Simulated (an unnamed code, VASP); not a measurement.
## Cross-check of Al15N16 between VASP and the unnamed code

One calculation is typed for both programs; each brings its own data sets and cutoff. How far apart do they land? The cell is taken from a series of runs on this material, whose earlier steps may have relaxed or scaled it; both programs get it as it stands.

Main program and level: unnamed code; plane waves, with VASP 6.6.1 beside it; G0W0 gap at PBE.

## 1. The starting structure

The cell holds 31 atoms: 15 Al and 16 N. Cell: a = 6.226 Å, b = 6.226 Å, c = 9.962 Å, α = 90.0°, β = 90.0°, γ = 120.0°. It derives from AlN. Nearest the centre at fractional (0.167, 0.333, 0.000): N29 at 1.97 Å, N27 at 1.97 Å, N25 at 1.97 Å, N16 at 2.24 Å, Al13 at 2.99 Å, Al11 at 2.99 Å, Al9 at 2.99 Å, Al12 at 3.01 Å. The cell carries charge −3.

As a file:

```
Al N
1.0
     6.22600    0.00000    0.00000
    -3.11300    5.39187    0.00000
     0.00000    0.00000    9.96200
Al N
15 16
Direct
  0.16667 0.33333 0.48618
  0.17522 0.83761 0.99376
  0.16845 0.83422 0.50096
  0.66239 0.32478 0.99376
  0.66578 0.33155 0.50096
  0.66239 0.83761 0.99376
  0.66578 0.83422 0.50096
  0.33193 0.16807 0.24392
  0.33075 0.16925 0.75816
  0.33193 0.66385 0.24392
  0.33075 0.66150 0.75816
  0.83615 0.16807 0.24392
  0.83850 0.16925 0.75816
  0.83333 0.66667 0.24517
  0.83333 0.66667 0.75253
  0.16667 0.33333 0.22526
  0.16667 0.33333 0.68210
  0.16603 0.83301 0.19054
  0.16418 0.83209 0.68912
  0.66699 0.33397 0.19054
  0.66791 0.33582 0.68912
  0.66699 0.83301 0.19054
  0.66791 0.83209 0.68912
  0.33762 0.16238 0.44073
  0.34001 0.15999 0.93911
  0.33762 0.67523 0.44073
  0.34001 0.68003 0.93911
  0.82477 0.16238 0.44073
  0.81997 0.15999 0.93911
  0.83333 0.66667 0.43857
  0.83333 0.66667 0.94126
```

## 2. The unnamed code: G0W0 gap, PBE

The unnamed code runs on its default PAW (the set named soft_2) files.

Quasiparticle shifts depend on high empty states and on the cores, so they are the hardest test of two PAW sets.

input.yaml

```yaml
crystal:
  lattice:
    - [6.226, 0.0, 0.0]
    - [-3.113, 5.391874164, 0.0]
    - [0.0, 0.0, 9.962]
  atoms:
    - { symbol: Al, position: [0.1666666667, 0.3333333333, 0.4861848841] }
    - { symbol: Al, position: [0.1752178254, 0.8376089127, -0.0062368271] }
    - { symbol: Al, position: [0.1684471892, 0.8342235946, 0.5009561013] }
    - { symbol: Al, position: [0.6623910873, 0.3247821746, -0.0062368271] }
    - { symbol: Al, position: [0.6657764054, 0.3315528108, 0.5009561013] }
    - { symbol: Al, position: [0.6623910873, 0.8376089127, -0.0062368271] }
    - { symbol: Al, position: [0.6657764054, 0.8342235946, 0.5009561013] }
    - { symbol: Al, position: [0.3319258685, 0.1680741315, 0.243922721] }
    - { symbol: Al, position: [0.3307504603, 0.1692495397, 0.7581639492] }
    - { symbol: Al, position: [0.3319258685, 0.663851737, 0.243922721] }
    - { symbol: Al, position: [0.3307504603, 0.6615009207, 0.7581639492] }
    - { symbol: Al, position: [0.836148263, 0.1680741315, 0.243922721] }
    - { symbol: Al, position: [0.8384990793, 0.1692495397, 0.7581639492] }
    - { symbol: Al, position: [0.8333333333, 0.6666666667, 0.2451743802] }
    - { symbol: Al, position: [0.8333333333, 0.6666666667, 0.752531067] }
    - { symbol: "N", position: [0.1666666667, 0.3333333333, 0.2252616906] }
    - { symbol: "N", position: [0.1666666667, 0.3333333333, 0.6821035526] }
    - { symbol: "N", position: [0.1660299812, 0.8330149906, 0.1905438161] }
    - { symbol: "N", position: [0.1641769706, 0.8320884853, 0.6891156041] }
    - { symbol: "N", position: [0.6669850094, 0.3339700188, 0.1905438161] }
    - { symbol: "N", position: [0.6679115147, 0.3358230294, 0.6891156041] }
    - { symbol: "N", position: [0.6669850094, 0.8330149906, 0.1905438161] }
    - { symbol: "N", position: [0.6679115147, 0.8320884853, 0.6891156041] }
    - { symbol: "N", position: [0.3376172935, 0.1623827065, 0.4407279731] }
    - { symbol: "N", position: [0.3400126271, 0.1599873729, 0.9391129886] }
    - { symbol: "N", position: [0.3376172935, 0.675234587, 0.4407279731] }
    - { symbol: "N", position: [0.3400126271, 0.6800252542, 0.9391129886] }
    - { symbol: "N", position: [0.824765413, 0.1623827065, 0.4407279731] }
    - { symbol: "N", position: [0.8199747458, 0.1599873729, 0.9391129886] }
    - { symbol: "N", position: [0.8333333333, 0.6666666667, 0.4385679214] }
    - { symbol: "N", position: [0.8333333333, 0.6666666667, 0.9412575253] }
total_charge: -3
kpoints:
  mp_grid: { grid: [2, 2, 2] }
hamiltonian:
  xc: pbe
scf:
  occupations: { method: fixed }
gw:
  n_empty_bands: 397
  ecut_chi: 84.0
  qp_bands: [v4, c4]
  screening: { model: contour_deformation }
```

The run is started by

```sh
$ dft run input.yaml --threads 16 --pin off --max-ram 35020MiB --backend cpu --events-out ev --progress --plain --runs-dir out
```

Numbers of over 12 decimals in the logs are rounded to 6 here.

The program printed:

```text
Engine: dft, aarch64-unknown-linux-gnu
Pseudopotentials: kind: paw
Pseudopotential: Al, paw, valence charge 3, recommended cutoff 420 eV (normal), Al.paw
Pseudopotential: N, paw, valence charge 5, recommended cutoff 420 eV (normal), N.paw
Functional definition: PBE
  parameter kappa = 0.804
  parameter beta = 0.066725
  exchange = pbe_x(kappa = kappa, mu = beta*pi^2/3)
  correlation = pbe_c(beta = beta)
Crystal: 31 atoms, lattice volume = 334.422 Å³
Basis set: ecut = 420 eV, 6537 PW (Γ)
Bands: 95, of which v1, the nominal top of the filled ones, is band 64 counted from 1 (63 counted from 0)
Symmetry: 6 space group operations
Space group: P3m1 (ITA 156), of the structure as read, at distance tolerance 6.9e-5 Å
k-points: 4 of 8
Non-local potential: Al, projectors of the file, l = 0: 2, l = 1: 2, l = 2: 1
Non-local potential: N, projectors of the file, l = 0: 2, l = 1: 2, l = 2: 1
PAW form: soft (Blöchl's): semilocal exchange-correlation on the pseudo side does not see the compensation charge
PAW one-centre angular grid: Al, 110 points (default); XC on 64 Gauss nodes
PAW one-centre angular grid: N, 110 points (default); XC on 64 Gauss nodes
Initial density: superposition of atomic densities (neutral atoms scaled as one to the charged cell's electrons: chi_scale 0, normalization atom), corrected by the library's trained network
Initial wavefunctions: pseudopotential atomic-orbital guess
Functional: x = pbe(κ = 0.804, μ = 0.219515), c = pbe(β = 0.066725)
SCF iter   1: F=—  HF=-14219.996309 eV  |F-HF|=—  |Δ(HF+E_count)|=         —  Δρ=3.56e-2  dr2=6.31e0  ethr=1.77e-3  ⟨swp⟩=4.8  Hψ=1417  notcnv=0  defer=108
preconditioner: auto → Resta (q_TF=auto, 2.325 Å⁻¹)  ε∞=4.2  [insulator: Δε(μ)=3.650 eV  Ē_g=12.920 eV  n_scr=66 (ndim 8)  ℏωp=23.0 eV  f_vac=0.000  ε∞_Penn≈4.2]
SCF iter   2: F=—  HF=-14218.438360 eV  |F-HF|=—  |Δ(HF+E_count)|=    1.56e0  Δρ=1.31e-2  dr2=7.20e-1  ethr=1.77e-3  ⟨swp⟩=2.2  Hψ=648  notcnv=0  defer=107
SCF iter   3: F=—  HF=-14218.237206 eV  |F-HF|=—  |Δ(HF+E_count)|=   2.01e-1  Δρ=5.34e-3  dr2=1.93e-1  ethr=5.62e-4  ⟨swp⟩=1.8  Hψ=453  notcnv=0  defer=114
SCF iter   4: F=—  HF=-14218.164370 eV  |F-HF|=—  |Δ(HF+E_count)|=   7.28e-2  Δρ=2.12e-3  dr2=1.64e-2  ethr=1.51e-4  ⟨swp⟩=2.8  Hψ=503  notcnv=0  defer=115
SCF iter   5: F=—  HF=-14218.161050 eV  |F-HF|=—  |Δ(HF+E_count)|=   3.32e-3  Δρ=8.02e-4  dr2=2.71e-3  ethr=1.28e-5  ⟨swp⟩=2.0  Hψ=653  notcnv=0  defer=115
SCF iter   6: F=—  HF=-14218.160942 eV  |F-HF|=—  |Δ(HF+E_count)|=   1.08e-4  Δρ=1.74e-4  dr2=8.09e-5  ethr=2.12e-6  ⟨swp⟩=2.2  Hψ=498  notcnv=0  defer=114
SCF iter   7: F=—  HF=-14218.161021 eV  |F-HF|=—  |Δ(HF+E_count)|=   7.91e-5  Δρ=7.60e-5  dr2=2.13e-5  ethr=6.32e-8  ⟨swp⟩=2.0  Hψ=525  notcnv=0  defer=106
SCF iter   8: F=—  HF=-14218.161022 eV  |F-HF|=—  |Δ(HF+E_count)|=   1.80e-6  Δρ=2.73e-5  dr2=2.87e-6  ethr=1.67e-8  ⟨swp⟩=2.0  Hψ=531  notcnv=0  defer=106
SCF iter   9: F=—  HF=-14218.161024 eV  |F-HF|=—  |Δ(HF+E_count)|=   1.50e-6  Δρ=5.53e-6  dr2=1.31e-7  ethr=2.24e-9  ⟨swp⟩=2.0  Hψ=517  notcnv=0  defer=106
SCF iter  10: F=-14218.161024 eV  HF=-14218.161024 eV  |F-HF|=1.29e-8  |Δ(HF+E_count)|=   1.24e-7  Δρ=2.97e-6  dr2=2.87e-8  ethr=7.81e-11  ⟨swp⟩=18.2  Hψ=2241  notcnv=0
SCF 1 converged in 10 iterations: F = -14218.161024 eV  dr2 = 2.87e-8
  greatest PAW one-centre occupation: 0.794 electrons in one spin orbital (limit 2), on the N atom at site 15 (counted from 0), in its partial waves of l = 0
NSCF: frozen V_eff on 4 k-points
WARN: eigensolver did not converge (k=1): 2 band(s) unlocked after 6 eigensolves, warm-restarted (20 sweeps on the last) at ethr=7.18e-12 eV (storage-precision floor; scheduled 1.00e-12 eV) (lowest unlocked band 464, counted from 0; max residual 3.41e-4 eV among the unlocked bands, 3.41e-4 eV over every band; other slots of this pass that fall short are told together in one closing line; warning suppressed until the next SCF loop or pass starts)
G₀W₀ screening: q 1/4
[... further progress lines ...]
NSCF: frozen V_eff on 1 k-points
NSCF: frozen V_eff on 1 k-points
SCF converged after 10 iterations
Free energy (F): -14218.161024 eV
Harris-Foulkes:  -14218.161024 eV  (|F-HF|=1.29e-8)
Internal energy: -14218.161024 eV  (E = F + TS)
E sigma→0 (E₀):  -14218.161024 eV
Fermi energy:    8.581888 eV
--- Per-component energies (eV) ---
  E_band       = 191.760597
  E_kinetic    = 2566.459569
  E_local      = -3740.100951  (includes V_loc(G=0)·N_el)
  E_nonlocal   = 885.852086
  E_hartree    = 1291.579495
  E_xc         = -1615.232384
  E_vxc        = -1731.368004  (∫ρ·V_xc dr)
  E_paw        = -9058.859682  (= ΣΔE_a)
  E_vpaw       = -372.242819  (= ΣTr[D̂ρ^β])
  E_aug_tail   = 0.001562  (compensation charges beyond the density's cutoff)
  E_ewald      = -4547.860720
  E_smearing   = -0.000000  (= −TS)
  E_closure    = 0.000000  (closes the sum)
  E_deformation_potential = -49.256914  (in the stress; not in F)
  Σ components = -14218.161024   (vs F -14218.161024, Δ=0.00e0)
--- Band table (eV) ---
  k-point 0: bands = [... 60 lower, 6.4785, 7.1404, 8.5760, 8.5760, 10.7293, 11.5983, 11.5983, 11.8193, ... 27 higher]
  k-point 1: bands = [... 60 lower, 6.4633, 6.8474, 8.5819, 8.5819, 11.3447, 11.3447, 11.4121, 11.7203, ... 27 higher]
  k-point 2: bands = [... 60 lower, 6.5779, 6.9961, 7.6548, 8.4554, 12.2574, 12.3093, 12.4867, 12.6138, ... 27 higher]
  k-point 3: bands = [... 60 lower, 6.5981, 6.9525, 7.6628, 8.4569, 12.3294, 12.4290, 12.4666, 12.5355, ... 27 higher]
--- G₀W₀: contour deformation, 6 samples at zero and on the imaginary axis and 1 off it, 8 q-points, 397 empty bands' worth ---
  eigenvalues of the whole cell's RPA ε∞ on this k-mesh (on a slab, of 1 + 4πα/V) = 4.6083, 4.6816, 4.6816; static W/v taken at q = 0 is 0.213845
  band pass: the eigensolver left bands unlocked in 1 slot; of largest residual, k=1: 1 band unlocked, the lowest band 465 (counted from 1), max residual 3.41e-4 eV over all its bands; `*` marks the rows of those k-points, and any row can be off: every row's sums read bands of every k-point
  bands read: the sum over 461 bands ends inside a degenerate multiplet in 1 slot, whose members it reads at an even weight; the widest, k=1: bands 461 to 462 (counted from 1) at 1/2 each
    ik  band        ε_KS         Σx   Σc(E_QP)       V_xc       Z   E_QP_lin       E_QP  E_QP is
     0    61      6.4785   -21.7951     3.9177   -17.3032  0.7693     5.9001     5.9044  root
     0    62      7.1404   -20.8583     3.4791   -16.9383  0.7761     6.6971     6.6994  root
     0    63      8.5760   -21.1959     3.7672   -17.0084  0.7663     8.1534     8.1557  root
     0    64      8.5760   -21.1959     3.7672   -17.0084  0.7663     8.1534     8.1557  root
     0    65     10.7293    -9.6748    -3.7461   -14.3994  0.8151    11.7162    11.7078  root
     0    66     11.5983    -6.6290    -3.9741   -11.4182  0.8216    12.4197    12.4135  root
     0    67     11.5983    -6.6290    -3.9741   -11.4182  0.8216    12.4197    12.4135  root
     0    68     11.8193    -6.9037    -3.9676   -11.7220  0.8215    12.6766    12.6699  root
     1    61      6.4633   -21.7611     3.8350   -17.4021  0.7734     5.9361     5.9393  root *
     1    62      6.8474   -20.1883     3.5367   -16.1043  0.7704     6.2960     6.3001  root *
     1    63      8.5819   -21.2151     3.7741   -17.0209  0.7662     8.1596     8.1619  root *
     1    64      8.5819   -21.2151     3.7741   -17.0209  0.7662     8.1596     8.1619  root *
     1    65     11.3447    -6.4834    -3.9214   -11.1790  0.8237    12.1243    12.1189  root *
     1    66     11.3447    -6.4834    -3.9214   -11.1790  0.8237    12.1243    12.1189  root *
     1    67     11.4121    -9.5646    -3.7759   -14.3709  0.8110    12.4526    12.4426  root *
     1    68     11.7203    -7.6205    -3.8739   -12.3830  0.8188    12.6162    12.6090  root *
     2    61      6.5779   -20.7720     3.7580   -16.4653  0.7654     6.0259     6.0292  root
     2    62      6.9961   -20.5223     3.6910   -16.2917  0.7684     6.4520     6.4566  root
     2    63      7.6548   -20.4485     3.6926   -16.2410  0.7659     7.1359     7.1398  root
     2    64      8.4554   -21.0806     3.7727   -16.8693  0.7657     8.0142     8.0168  root
     2    65     12.2574    -5.8325    -4.0510   -10.6547  0.8201    13.0345    13.0286  root
     2    66     12.3093    -5.9568    -4.0451   -10.7887  0.8199    13.1021    13.0961  root
     2    67     12.4867    -8.6353    -4.0479   -13.7501  0.8086    13.5656    13.5536  root
     2    68     12.6138    -8.4394    -4.0575   -13.5490  0.8091    13.6775    13.6658  root
     3    61      6.5981   -20.7171     3.7739   -16.3826  0.7642     6.0340     6.0376  root
     3    62      6.9525   -20.4576     3.7431   -16.1513  0.7657     6.3839     6.3892  root
     3    63      7.6628   -20.4477     3.6690   -16.2707  0.7669     7.1511     7.1549  root
     3    64      8.4569   -21.0829     3.7731   -16.8717  0.7657     8.0163     8.0188  root
     3    65     12.3294    -8.1827    -4.0497   -13.2460  0.8122    13.3535    13.3430  root
     3    66     12.4290    -7.7741    -4.0483   -12.7964  0.8131    13.4127    13.4031  root
     3    67     12.4666    -6.4453    -4.0357   -11.3311  0.8153    13.3240    13.3166  root
     3    68     12.5355    -7.2743    -4.0366   -12.2410  0.8135    13.4744    13.4655  root
```

Elapsed: 31 s, on 16 threads of Arm Neoverse V2, shared host; peak memory 2.8 GiB.

## 3. VASP: G0W0 gap, PBE

The same cell, functional and mesh now go to VASP, with its own data sets and cutoff.

Lines of VASP's logs that name or quote its potential files are left out.

INCAR

```
SYSTEM = Al15N16
PREC = Accurate
ENCUT = 450
ISMEAR = 0
SIGMA = 0.01
LREAL = Auto
GGA = PE
NELECT = 128
NBANDS = 461
ALGO = EVGW0
NELMGW = 1
ENCUTGW = 84
NOMEGA = 64
PRECFOCK = Fast
NBANDSGW = 72
LWAVE = .FALSE.
LCHARG = .FALSE.
```

POSCAR

```
Al15N16
1.0
    6.2260000000      0.0000000000      0.0000000000
   -3.1130000000      5.3918741640      0.0000000000
    0.0000000000      0.0000000000      9.9620000000
Al N
15 16
Direct
    0.1666666667      0.3333333333      0.4861848841
    0.1752178254      0.8376089127      0.9937631729
    0.1684471892      0.8342235946      0.5009561013
    0.6623910873      0.3247821746      0.9937631729
    0.6657764054      0.3315528108      0.5009561013
    0.6623910873      0.8376089127      0.9937631729
    0.6657764054      0.8342235946      0.5009561013
    0.3319258685      0.1680741315      0.2439227210
    0.3307504603      0.1692495397      0.7581639492
    0.3319258685      0.6638517370      0.2439227210
    0.3307504603      0.6615009207      0.7581639492
    0.8361482630      0.1680741315      0.2439227210
    0.8384990793      0.1692495397      0.7581639492
    0.8333333333      0.6666666667      0.2451743802
    0.8333333333      0.6666666667      0.7525310670
    0.1666666667      0.3333333333      0.2252616906
    0.1666666667      0.3333333333      0.6821035526
    0.1660299812      0.8330149906      0.1905438161
    0.1641769706      0.8320884853      0.6891156041
    0.6669850094      0.3339700188      0.1905438161
    0.6679115147      0.3358230294      0.6891156041
    0.6669850094      0.8330149906      0.1905438161
    0.6679115147      0.8320884853      0.6891156041
    0.3376172935      0.1623827065      0.4407279731
    0.3400126271      0.1599873729      0.9391129886
    0.3376172935      0.6752345870      0.4407279731
    0.3400126271      0.6800252542      0.9391129886
    0.8247654130      0.1623827065      0.4407279731
    0.8199747458      0.1599873729      0.9391129886
    0.8333333333      0.6666666667      0.4385679214
    0.8333333333      0.6666666667      0.9412575253
```

KPOINTS

```
Automatic mesh
0
Gamma
2 2 2
0 0 0
```

Potentials, in the order of the species: Al_GW and N_GW (PBE family, release 64).

The run is started by

```sh
$ export OMP_NUM_THREADS=3
$ mpirun -np 1 vasp_std
```

The program printed:

```text
[banner, memory and clock lines left out]
running    1 mpi-ranks, on    1 nodes
[...]
Offloading initialized ...    1 GPUs detected
[...]
|                                                                             |
|           W    W    AA    RRRRR   N    N  II  N    N   GGGG   !!!           |
|           W    W   A  A   R    R  NN   N  II  NN   N  G    G  !!!           |
|           W    W  A    A  R    R  N N  N  II  N N  N  G       !!!           |
|           W WW W  AAAAAA  RRRRR   N  N N  II  N  N N  G  GGG   !            |
|           WW  WW  A    A  R   R   N   NN  II  N   NN  G    G                |
|           W    W  A    A  R    R  N    N  II  N    N   GGGG   !!!           |
|                                                                             |
|     The default for ENCUTGWSOFT is different in this version of VASP.       |
|     please manually set ENCUTGWSOFT =84 in the INCAR file.                  |
|                                                                             |

[...]

 allocating  64 responsefunctions rank=   590
 shmem allocating  64 responsefunctions rank=   590
 response function shared by NCSHMEM nodes    1
 Doing            64  frequencies on each core in blocks of            64
NQ=   1    0.0000    0.0000    0.0000,
|.........|.........|.........|.........|.........|.........|.........|.........
 performed        672000 updates of chi_q(r,r)
 total number of BLAS operations       1802.43 Gflops
NQ=   2    0.5000    0.0000    0.0000,
|.........|.........|.........|.........|.........|.........|.........|.........
 performed       1476000 updates of chi_q(r,r)
 total number of BLAS operations       3998.37 Gflops
NQ=   3    0.0000    0.0000    0.5000,
|.........|.........|.........|.........|.........|.........|.........|.........
 performed       2148000 updates of chi_q(r,r)
 total number of BLAS operations       5869.93 Gflops
NQ=   4    0.5000    0.0000    0.5000,
|.........|.........|.........|.........|.........|.........|.........|.........
 performed       2952000 updates of chi_q(r,r)
 total number of BLAS operations       8096.06 Gflops
 resolving degeneracies of screened two electron integrals

 calculate QP shifts <psi_nk| G(iteration)W_0 |psi_nk>: iteration 1
 entering main loop
[key lines of the parts left out:]
E-fermi :   7.7039
```

From OUTCAR (step 3):

```text
 QP shifts <psi_nk| G(iteration)W_0 |psi_nk>: iteration 1
 for sc-GW calculations column KS-energies equals QP-energies in previous step
 and V_xc(KS)=  KS-energies - (<T + V_ion + V_H > + <T+V_H+V_ion>^1  + <V_x>^1)
 k-point   1 :       0.0000    0.0000    0.0000
  band No.  KS-energies  QP-energies   sigma(KS)   V_xc(KS)     V^pw_x(r,r')   Z            occupation Imag(sigma)
    ...
     61       4.5150       3.9773     -16.7880     -16.0858     -20.5422       0.7657       2.0000       0.0774
     62       5.1844       4.7757     -16.5810     -16.0530     -19.9577       0.7742       2.0000       0.0671
     63       6.6225       6.2149     -16.6936     -16.1585     -20.3479       0.7618       2.0000       0.0718
     64       6.6225       6.2149     -16.6936     -16.1585     -20.3479       0.7618       2.0000       0.0718
     65       8.7789       9.7481     -11.2786     -12.4733      -7.7591       0.8113       0.0000      -0.0541
     66       9.6347      10.4755      -9.2138     -10.2449      -5.4259       0.8154       0.0000      -0.0578
     67       9.6347      10.4755      -9.2138     -10.2449      -5.4259       0.8154       0.0000      -0.0578
     68       9.8549      10.7257      -9.3509     -10.4184      -5.5791       0.8158       0.0000      -0.0575
    ...

[... 3 further parts left out ...]
[key lines of the parts left out:]
E-fermi :   7.7039
```

The cell is charged against a uniform background.

## 4. Side by side

Known differences besides the PAW data sets themselves: fixed occupations in the unnamed code, narrow Gaussian smearing in VASP; the cutoff is 420 eV in the unnamed code and 450 eV in VASP (PREC = Accurate, projectors in real space); VASP leaves aspherical gradient terms in its spheres out (LASPH is not set), the unnamed code keeps them; the unnamed code integrates over frequency by contour deformation, VASP on a grid of NOMEGA points. Total energies have different zeros and are not compared.

The two programs side by side:

| quantity | unnamed code | VASP | difference |
| --- | --- | --- | --- |
| G0W0 gap on the mesh (eV) | 3.55 | 3.53 | +0.02 |
| PBE gap under it (eV) | 2.15 | 2.15 | 0.00 |

## 5. Results

```yaml
difference_in_g0w0_gap_on_the_mesh_g0w0_gap_pbe: 0.018 eV
```

The difference in G0W0 gap on the mesh is 0.018 eV (G0W0 gap, PBE), within the 0.15 eV picked in this series as the mark of a large difference. How closely two codes agree says nothing of how well the functional describes the real material.

[Lines on the potential files, build, host, timing and source positions are cut from VASP's logs without a mark.]

[Logs are printed without paths, hosts, clocks, repeated set-up lines and the standing remarks that a program may print on its own settings, such as how far it seeks lower states.]

[Hosts, paths, dates, database ids (printed as entryN), source tags and the programs' standing remarks are cut or masked in the printed files.]
